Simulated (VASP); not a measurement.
A cell of BN (zinc blende) near equilibrium:

```yaml
crystal:
  lattice:
    - [0.00000, 1.80378, 1.80378]
    - [1.80378, 0.00000, 1.80378]
    - [1.80378, 1.80378, 0.00000]
  atoms:
    - { symbol: B, position: [0.00000, 0.00000, 0.00000] }
    - { symbol: N, position: [0.25000, 0.25000, 0.25000] }
```

Calculation: PBEsol GGA, VASP's PBE PAW potentials (set 64) (plane waves; VASP).

```tsv
run	ΔE (meV/atom)	σxx	σyy	σzz	largest shear component, with its sign (GPa)	gap (eV)
as it is	0.0	-0.28	-0.28	-0.28	0.00	4.28
after one change	15.3	7.77	20.92	20.92	0.00	4.13
```
Stress is in GPa, positive when the cell is compressed; gaps are those on the k-mesh, and 0.00 means metallic.

Task: Name the change that produced these shifts.
A) biaxial strain of -2.0 % in the yz plane
B) shear strain γ_yz = +3.0 %
C) biaxial strain of +3.0 % in the yz plane

Result: A, biaxial strain of -2.0 % in the yz plane

The compound is BN in the zinc blende structure.
